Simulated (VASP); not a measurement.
# LuTeCl in VASP: notebook

One slab, LuTeCl, is run at these levels: PBE+D3(BJ); tasks: single point.

Program: VASP 6.6.1. These are calculated values, not measurements. Logs are shortened: lines on timing, memory, paths and dates and some standing lists are left out, and cuts for length are marked.

**1. The slab as given**

The cell holds a slab with vacuum, 3 atoms: a = 3.949 Å, b = 3.949 Å, c = 32.000 Å, α = 90.00°, β = 90.00°, γ = 120.00°.

The cell was built by a generator and needn't be a form met in nature.

**2. Single point, PBE+D3(BJ)**

Input file INCAR:

```
SYSTEM = LuTeCl
PREC = Accurate ; ENCUT = 520
EDIFF = 1E-6 ; ISMEAR = 0
SIGMA = 0.02 ; LREAL = .FALSE.
LASPH = .TRUE. ; NELM = 100
ALGO = Normal ; ISIF = 2
LWAVE = .FALSE. ; LCHARG = .TRUE.
LDIPOL = .TRUE. ; IDIPOL = 3
DIPOL = 0.5 0.5 0.500 ; GGA = PE
IVDW = 12 ; LELF = .TRUE.
LVHAR = .TRUE. ; LVACPOTAV = .TRUE.
NBANDS = 26
```

Input file KPOINTS:

```
regular mesh
0
G
  9 9 1
  0 0 0
```

Input file POSCAR:

```
LuTeCl
1.0
    3.9493162817      0.0000000000      0.0000000000
   -1.9746581408      3.4202082276      0.0000000000
    0.0000000000      0.0000000000     32.0000000000
Lu Te Cl
1 1 1
Direct
    0.0000000000      0.0000000000      0.4989430484
    0.3333333333      0.6666666667      0.5555422508
    0.3333333333      0.6666666667      0.4455147009
```

Potentials or basis: VASP PAW PBE potentials, release 64 (Lu, Te, Cl).

Started as:

```
> cat potpaw_PBE.64/Lu/POTCAR potpaw_PBE.64/Te/POTCAR potpaw_PBE.64/Cl/POTCAR > POTCAR
> mpirun -np 1 vasp_std > vasp.out
```

OUTCAR:

```text
SYSTEM = LuTeCl
   PREC = Accurate
   ENCUT = 520
   EDIFF = 1E-6
   ISMEAR = 0
   LREAL = .FALSE.
   LASPH = .TRUE.
   NELM = 100
   ISIF = 2
   GGA = PE
   IVDW = 12
 IVDW          = 12

 ion  position               nearest neighbor table
   1  0.000  0.000  0.499-   3 2.85   3 2.85   3 2.85   2 2.91   2 2.91   2 2.91
   2  0.333  0.667  0.556-   1 2.91   1 2.91   1 2.91
   3  0.333  0.667  0.446-   1 2.85   1 2.85   1 2.85

  LATTYP: Found a hexagonal cell.
 ALAT       =     3.9493162817
 C/A-ratio  =     8.1026683399

  Lattice vectors:

 A1 = (   3.9493162817,   0.0000000000,   0.0000000000)
 A2 = (  -1.9746581408,   3.4202082276,   0.0000000000)
 A3 = (   0.0000000000,   0.0000000000,  32.0000000000)

Analysis of symmetry for initial positions (statically):
=====================================================================
 Subroutine PRICEL returns:
 Original cell was already a primitive cell.

 Routine SETGRP: Setting up the symmetry group for a
 hexagonal supercell.

 Subroutine GETGRP returns: Found  6 space group operations
 (whereof  6 operations were pure point group operations)
 out of a pool of 24 trial point group operations.

The static configuration has the point symmetry C_3v.

Analysis of symmetry for dynamics (positions and initial velocities):
=====================================================================
 Subroutine PRICEL returns:
 Original cell was already a primitive cell.

 Routine SETGRP: Setting up the symmetry group for a
 hexagonal supercell.

 Subroutine GETGRP returns: Found  6 space group operations
 (whereof  6 operations were pure point group operations)
 out of a pool of 24 trial point group operations.

The dynamic configuration has the point symmetry C_3v.

 Subroutine INISYM returns: Found  6 space group operations
 (whereof  6 operations are pure point group operations),
 and found     1 'primitive' translations

----------------------------------------------------------------------------------------

                                     Primitive cell

  volume of cell :     432.2395

  direct lattice vectors                    reciprocal lattice vectors
     3.949316282  0.000000000  0.000000000     0.253208386  0.146189930  0.000000000
    -1.974658141  3.420208228  0.000000000     0.000000000  0.292379859  0.000000000
     0.000000000  0.000000000 32.000000000     0.000000000  0.000000000  0.031250000

  length of vectors
     3.949316282  3.949316282 32.000000000     0.292379859  0.292379859  0.031250000

  position of ions in fractional coordinates (direct lattice)
     0.000000000  0.000000000  0.498943048
     0.333333333  0.666666667  0.555542251
     0.333333333  0.666666667  0.445514701

  ion indices of the primitive-cell ions
   primitive index   ion index
                 1           1
                 2           2
                 3           3

----------------------------------------------------------------------------------------

 KPOINTS: regular mesh

Automatic generation of k-mesh.
 Grid dimensions read from file:
 generate k-points for:    9    9    1

 Generating k-lattice:

  Cartesian coordinates                     Fractional coordinates (reciprocal lattice)
     0.028134265  0.016243326  0.000000000     0.111111111  0.000000000  0.000000000
     0.000000000  0.032486651  0.000000000     0.000000000  0.111111111  0.000000000
     0.000000000  0.000000000  0.031250000     0.000000000  0.000000000  1.000000000

  Length of vectors
     0.032486651  0.032486651  0.031250000

  Shift w.r.t. Gamma in fractional coordinates (k-lattice)
     0.000000000  0.000000000  0.000000000

 Subroutine IBZKPT returns following result:
 ===========================================

 Found     12 irreducible k-points:

 Following reciprocal coordinates:
            Coordinates               Weight
  0.000000  0.000000  0.000000      1.000000
  0.111111  0.000000  0.000000      6.000000
  0.222222  0.000000  0.000000      6.000000
  0.333333  0.000000  0.000000      6.000000
  0.444444  0.000000  0.000000      6.000000
  0.111111  0.111111  0.000000      6.000000
  0.222222  0.111111  0.000000     12.000000
  0.333333  0.111111  0.000000     12.000000
  0.444444  0.111111  0.000000      6.000000
  0.222222  0.222222  0.000000      6.000000
  0.333333  0.222222  0.000000     12.000000
  0.333333  0.333333  0.000000      2.000000
   k-points           NKPTS =     12   k-points in BZ     NKDIM =     12   number of bands    NBANDS=     26
   number of dos      NEDOS =    301   number of ions     NIONS =      3
   total plane-waves  NPLWV = 216000
   dimension x,y,z NGX =    30 NGY =   30 NGZ =  240
   dimension x,y,z NGXF=    60 NGYF=   60 NGZF=  480
   ions per type =               1   1   1
   NGX,Y,Z   is equivalent  to a cutoff of  12.63, 12.63, 12.47 a.u.
   NGXF,Y,Z  is equivalent  to a cutoff of  25.26, 25.26, 24.94 a.u.
 SYSTEM =  LuTeCl
   PREC   = accura    normal or accurate (medium, high low for compatibility)
   ISTART =      0    job   : 0-new  1-cont  2-samecut
   ICHARG =      2    charge: 1-file 2-atom 10-const
   ISPIN  =      1    spin polarized calculation?
   LNONCOLLINEAR =      F non collinear calculations
   LSORBIT =      F    spin-orbit coupling
   LASPH  =      T    aspherical Exc in radial PAW
   ENCUT  =  520.0 eV  38.22 Ry    6.18 a.u.   7.34  7.34 59.50*2*pi/ulx,y,z
   NELM   =    100;   NELMIN=  2; NELMDL= -5     # of ELM steps
   EDIFF  = 0.1E-05   stopping-criterion for ELM
   LREAL  =      F    real-space projection
   EDIFFG = 0.1E-04   stopping-criterion for IOM
   NSW    =      0    number of steps for IOM
   IBRION =     -1    ionic relax: 0-MD 1-quasi-New 2-CG
   NFREE  =      0    steps in history (QN), initial steepest desc. (CG)
   ISIF   =      2    stress and relaxation
   ISYM   =      2    0-nonsym 1-usesym 2-fastsym
   POTIM  = 0.5000    time-step for ionic-motion
   TEBEG  =    0.0;   TEEND  =   0.0 temperature during run
   PSTRESS=    0.0 pullay stress
   NELECT =      38.0000    total number of electrons
   NUPDOWN=      -1.0000    fix difference up-down
   EMIN   =  10.00;   EMAX   =-10.00  energy-range for DOS
   EFERMI =   0.00;   METHOD = LEGACY
   ISMEAR =     0;   SIGMA  =   0.02  broadening in eV -4-tet -1-fermi 0-gaus
   EFERMI_NEDOS =   21; number of points for ismear=-14 and -15
   IALGO  =     38    algorithm
   IMIX   =      4    mixing-type and parameters
     AMIX     =   0.40;   BMIX     =  1.00
     AMIX_MAG =   1.60;   BMIX_MAG =  1.00
  volume/ion in A,a.u.               =     144.08       972.30
  Fermi-wavevector in a.u.,A,eV,Ry     =   0.727938  1.375604  7.209647  0.529894
  Thomas-Fermi vector in A             =   1.819287
   LORBIT       =      0    0 simple, 1 ext, 2 COOP (PROOUT), +10 PAW based schemes
   GGA     = PE    functional components
   LHFCALC =     F    Hartree Fock is set to
   AEXX    =    0.0000 exact exchange contribution
   IVDW    =    12    specifies the selected vdW correction
   LEPSILON=     F    determine dielectric tensor
   LRPA    =     F    only Hartree local field effects (RPA)
 non-spin polarized calculation
 Gauss-broadening in eV      SIGMA  =   0.02
  energy-cutoff  :      520.00
  volume of cell :      432.24
 maximum number of plane-waves:     11777
 NGX is ok and might be reduce to    30
   NGX = 15   NGY = 15   NGZ =119

 dipolmoment           0.000000      0.000000     -0.000027 electrons x Angstroem

 number of electron      38.0000009 magnetization

 dipolmoment           0.000000      0.000000      0.053985 electrons x Angstroem

 Free energy of the ion-electron system (eV)
  ---------------------------------------------------
  ext. energy  EPLUGINS =         0.00000000
  ---------------------------------------------------
  free energy    TOTEN  =       -13.80596236 eV

  energy without entropy =      -13.80596236  energy(sigma->0) =      -13.80596236

 E-fermi :  -3.2769     XC(G=0):  -2.2039

 val. band max:       -3.5227307483   @ k =   0.0000   0.0000   0.0000
 cond. band min:      -2.4824522448   @ k =   0.4444   0.0000   0.0000
 fundamental gap:      1.0402785035
 Fermi energy:        -3.2768687875

 k-point     1 :       0.0000    0.0000    0.0000
  band No.  band energies     occupation
      1     -59.8932      2.00000
      2     -30.5733      2.00000
      3     -30.5394      2.00000
      4     -30.5394      2.00000
      5     -19.6332      2.00000
      6     -14.0130      2.00000
[... 18 lines left out ...]
     25       0.7610      0.00000
     26       1.0654      0.00000

 k-point     2 :       0.1111    0.0000    0.0000
  band No.  band energies     occupation
      1     -59.8928      2.00000
      2     -30.5701      2.00000
      3     -30.5531      2.00000
      4     -30.5424      2.00000
      5     -19.6092      2.00000
      6     -13.9259      2.00000
[... 18 lines left out ...]
     25       0.9065      0.00000
     26       1.2835      0.00000

 k-point     3 :       0.2222    0.0000    0.0000
  band No.  band energies     occupation
      1     -59.8919      2.00000
      2     -30.5877      2.00000
      3     -30.5621      2.00000
      4     -30.5501      2.00000
      5     -19.5488      2.00000
      6     -13.6885      2.00000
[... 18 lines left out ...]
     25       1.2479      0.00000
     26       1.7769      0.00000

 k-point     4 :       0.3333    0.0000    0.0000
  band No.  band energies     occupation
      1     -59.8909      2.00000
      2     -30.6265      2.00000
      3     -30.5589      2.00000
      4     -30.5529      2.00000
      5     -19.4804      2.00000
      6     -13.3802      2.00000
[... 18 lines left out ...]
     25       1.5717      0.00000
     26       2.2203      0.00000
[... 148 lines left out ...]
      1     -59.8905      2.00000
      2     -30.6291      2.00000
      3     -30.5773      2.00000
      4     -30.5489      2.00000
      5     -19.4506      2.00000
      6     -13.2328      2.00000
[... 18 lines left out ...]
     25       2.0116      0.00000
     26       2.5647      0.00000

 k-point    11 :       0.3333    0.2222    0.0000
  band No.  band energies     occupation
      1     -59.8900      2.00000
      2     -30.6386      2.00000
      3     -30.5915      2.00000
      4     -30.5443      2.00000
      5     -19.4166      2.00000
      6     -13.0487      2.00000
[... 18 lines left out ...]
     25       1.8689      0.00000
     26       3.2301      0.00000

 k-point    12 :       0.3333    0.3333    0.0000
  band No.  band energies     occupation
      1     -59.8898      2.00000
      2     -30.6298      2.00000
      3     -30.6086      2.00000
      4     -30.5427      2.00000
      5     -19.4049      2.00000
      6     -12.9834      2.00000
[... 18 lines left out ...]
     25       2.1123      0.00000
     26       2.7206      0.00000

------------------------ aborting loop because EDIFF is reached ----------------------------------------

 Edisp (eV)   -0.66176

 E8    (eV) :    -0.3195

  FORCE on cell =-STRESS in cart. coord.  units (eV):
  Direction    XX          YY          ZZ          XY          YZ          ZX
  --------------------------------------------------------------------------------------
  -------------------------------------------------------------------------------------
  Total       0.03669     0.03669     0.07540     0.00000     0.00000     0.00000
  in kB       0.13602     0.13602     0.27948     0.00000     0.00000     0.00000
  external pressure =        0.18 kB  Pullay stress =        0.00 kB

 VOLUME and BASIS-vectors are now :
 -----------------------------------------------------------------------------
  energy-cutoff  :      520.00
  volume of cell :      432.24
      direct lattice vectors                 reciprocal lattice vectors
     3.949316282  0.000000000  0.000000000     0.253208386  0.146189930  0.000000000
    -1.974658141  3.420208228  0.000000000     0.000000000  0.292379859  0.000000000
     0.000000000  0.000000000 32.000000000     0.000000000  0.000000000  0.031250000

 POSITION                                       TOTAL-FORCE (eV/Angst)
 -----------------------------------------------------------------------------------
      0.00000      0.00000     15.96618        -0.000000      0.000000     -0.022880
     -0.00000      2.28014     17.77735         0.000000      0.000000      0.040171
     -0.00000      2.28014     14.25647        -0.000000     -0.000000     -0.017291
 -----------------------------------------------------------------------------------
    total drift:                                0.000000     -0.000000      0.000032

  FREE ENERGIE OF THE ION-ELECTRON SYSTEM (eV)
  ---------------------------------------------------
  free  energy   TOTEN  =       -14.4677261519 eV

  energy  without entropy=      -14.4677261519  energy(sigma->0) =      -14.46772615

 vacuum level on the upper side and lower side of the slab         2.126         1.403
```

Run time: 6.2 min. Hardware: 1 thread of AMD EPYC 7R43 (Zen 3), shared host; peak memory 0.55 GiB.

Results:

```
Free energy                            : -14.4677 eV
Largest force                          : 0.040 eV/Å
Band gap on the k mesh                 : 1.04 eV, indirect (least direct gap 1.53 eV)
Dispersion energy per atom             : -0.221 eV
Ionisation potential of the upper face : 5.65 eV
```

Forces in eV/Å, atoms in the order of the input:
```
Lu   0.000  0.000 -0.023
Te   0.000  0.000  0.040
Cl   0.000  0.000 -0.017
```

Caveat: spin-orbit coupling is left out, which moves the levels of the heavy elements.

(Part 1 of 2 ends here.)
